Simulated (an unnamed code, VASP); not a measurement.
# Au (Au wire along [100], 13 atoms a period) in two plane-wave programs, part 2 of 2

Aim: how closely do two programs agree when they are given the same cell, functional and k mesh? Of the first pair: The structure shown is the start of the unnamed-code relaxation below; VASP solves that cell, so the two are compared at the walk's first step.

VASP 6.6.1 and the unnamed code.

So far: The structure; the unnamed code: relaxation, PBE; VASP: single point, PBE, start cell, pair 1.

**4. Differences**

Known differences besides the potentials themselves: the data sets hold 247 valence electrons in the unnamed code (on its PAW soft_1 files) and 143 in VASP; the cutoff is 420 eV in the unnamed code and 400 eV in VASP. Total energies have different zeros and are not compared.

Forces on 8 of the 13 atoms, those with the largest forces and the largest differences (eV/Å; atoms numbered as in POSCAR):

```csv
atom,"unnamed code x, y, z","VASP x, y, z"
Au1,"1.234, 0.000, 0.000","1.236, 0.000, 0.000"
Au4,"0.000, 1.234, 0.000","0.000, 1.236, 0.000"
Au6,"0.000, -1.234, 0.000","0.000, -1.236, 0.000"
Au9,"-1.234, 0.000, 0.000","-1.236, 0.000, 0.000"
Au10,"-0.542, 0.000, 0.000","-0.536, 0.000, 0.000"
Au11,"0.000, -0.542, 0.000","0.000, -0.536, 0.000"
Au12,"0.000, 0.542, 0.000","0.000, 0.536, 0.000"
Au13,"0.542, 0.000, 0.000","0.536, 0.000, 0.000"
```

The forces differ by 2.5 meV/Å r.m.s., which is 0.6 % of the r.m.s. force of 0.452 eV/Å (both taken over all components).

**5. The unnamed code: relaxation, PBE**

This run makes the geometry at which the two programs are then compared. The cell compared in this pair holds 629.99 Å³, against 951.04 Å³ for the pair before.

The structure compared here is the end of the unnamed-code relaxation.

This is the run of step 2 again, met here at its other cell.

**6. VASP: single point, PBE, cell relaxed in part, pair 2**

The same cell, functional, mesh and smearing now go to VASP, with its own data sets.

Input file INCAR:

```
SYSTEM = Au
PREC = Accurate
ENCUT = 500
EDIFF = 1E-06
NELM = 120
ISMEAR = -1
SIGMA = 0.05
LREAL = .FALSE.
ALGO = Normal
GGA = PE
NBANDS = 88
LASPH = .TRUE.
LORBIT = 11
LWAVE = .FALSE.
LCHARG = .FALSE.
ISIF = 2
GGA_COMPAT = .FALSE.
KPAR = 4
```

Input file POSCAR:

```
Au
1.0
   15.1200000000      0.0000000000      0.0000000000
    0.0000000000     15.1200000000      0.0000000000
    0.0000000000      0.0000000000      2.7556878454
Au
13
Direct
    0.1695693110      0.5000000000      0.0000000000
    0.3339635456      0.3339635456      0.0000000000
    0.3339635456      0.6660364544      0.0000000000
    0.5000000000      0.1695693110      0.0000000000
    0.5000000000      0.5000000000      0.0000000000
    0.5000000000      0.8304306890      0.0000000000
    0.6660364544      0.3339635456      0.0000000000
    0.6660364544      0.6660364544      0.0000000000
    0.8304306890      0.5000000000      0.0000000000
    0.3304895946      0.5000000000      0.5000000000
    0.5000000000      0.3304895946      0.5000000000
    0.5000000000      0.6695104054      0.5000000000
    0.6695104054      0.5000000000      0.5000000000
```

Input file KPOINTS:

```
Automatic mesh
0
Gamma
1 1 20
0 0 0
```

Potentials, in the order of the species: Au (PBE family, release 64).

Run with:

```sh
mpirun -np 4 vasp_std
```

Numbers of over 12 decimals in the logs are rounded to 6 here.

What it wrote:

```text
[... set-up lines as in an earlier step ...]
 entering main loop
       N       E                     dE             d eps       ncg     rms          rms(c)
DAV:   1     0.921820451920E+03    0.92182E+03   -0.60998E+04  1944   0.133E+03
DAV:   2     0.220748583515E+02   -0.89975E+03   -0.83283E+03  2232   0.272E+02
DAV:   3    -0.369342695103E+02   -0.59009E+02   -0.54720E+02  2288   0.606E+01
DAV:   4    -0.387241799851E+02   -0.17899E+01   -0.17781E+01  2208   0.980E+00
[...]
DAV:  18    -0.356751521117E+02   -0.19091E-05   -0.19620E-07  1320   0.785E-04    0.434E-04
DAV:  19    -0.356751534835E+02   -0.13718E-05   -0.15254E-07  1296   0.803E-04    0.206E-04
DAV:  20    -0.356751544087E+02   -0.92517E-06   -0.93012E-08  1288   0.477E-04
   1 F= -.35675154E+02 E0= -.35654045E+02  d E =-.422186E-01
```

Hardware: 4 MPI ranks of AMD EPYC 9R45 (Zen 5), shared host.

OUTCAR, selected parts (step 6):

```text
  Total       -0.4724912     -0.4724912     -0.3362084      0.0000000      0.0000000      0.0000000
  in kB       -1.2016300     -1.2016300     -0.8550383      0.0000000      0.0000000      0.0000000
  external PRESSURE =      -1.0860994 kB  Pullay stress =       0.0000000 kB

 POSITION                                       TOTAL-FORCE (eV/Angst)
 -----------------------------------------------------------------------------------
      2.56389      7.56000      0.00000         0.015914     -0.000000     -0.000000
      5.04953      5.04953      0.00000         0.005339      0.005339      0.000000
      5.04953     10.07047      0.00000         0.005339     -0.005339      0.000000
      7.56000      2.56389      0.00000         0.000000      0.015914      0.000000
      7.56000      7.56000      0.00000         0.000000     -0.000000      0.000000
      7.56000     12.55611      0.00000         0.000000     -0.015914     -0.000000
     10.07047      5.04953      0.00000        -0.005339      0.005339     -0.000000
     10.07047     10.07047      0.00000        -0.005339     -0.005339      0.000000
     12.55611      7.56000      0.00000        -0.015914     -0.000000      0.000000
      4.99700      7.56000      1.37784        -0.004105     -0.000000     -0.000000
      7.56000      4.99700      1.37784        -0.000000     -0.004105      0.000000
      7.56000     10.12300      1.37784         0.000000      0.004105     -0.000000
     10.12300      7.56000      1.37784         0.004105     -0.000000      0.000000
 -----------------------------------------------------------------------------------
    total drift:                                0.000000      0.000000      0.000000

  FREE ENERGIE OF THE ION-ELECTRON SYSTEM (eV)
  ---------------------------------------------------
  free  energy   TOTEN  =       -35.6751544087 eV

  energy  without entropy=      -35.6329357592  energy(sigma->0) =      -35.65404508

[... 1 part as in an earlier step ...]

[... 2 further parts left out ...]
[key lines of the parts left out:]
E-fermi :  -0.2087
```

**7. Differences**

What differs besides the data sets and the points named for the pairs above, as far as they apply: the data sets hold 247 valence electrons in the unnamed code (on its PAW soft_1 files) and 143 in VASP; the cutoff is 420 eV in the unnamed code and 500 eV in VASP; the unnamed code's pressure holds a Pulay correction, VASP's none. Total energies have different zeros and are not compared.

Both answers:

```csv
quantity,unnamed code,VASP,difference
pressure (GPa),-0.03,-0.11,+0.07
```

The largest component of a force difference here is 8 meV/Å.

**8. Results**

* r.m.s. force difference (single point, PBE, start cell, pair 1): 0.56 % of the r.m.s. force
* difference in pressure (single point, PBE, cell relaxed in part, pair 2): 0.075 GPa

**Reading.** The r.m.s. force difference is 0.56 % of the r.m.s. force (single point, PBE, start cell, pair 1), within the 3 % picked in this series as the mark of a large difference. The data sets hold unlike numbers of valence electrons (247 in the unnamed code and 143 in VASP), so part of the differences may come from the potentials. How closely two codes agree says nothing of how well the functional describes the real material.

[Lines on the potential files, build, host, timing and source positions are cut from VASP's logs without a mark.]

[Logs are printed without paths, hosts, clocks, repeated set-up lines and the standing remarks that a program may print on its own settings, such as how far it seeks lower states.]

[Hosts, paths, dates, database ids (printed as entryN), source tags and the programs' standing remarks are cut or masked in the printed files.]

[VASP runs that did not converge can be left out without a line of their own.]
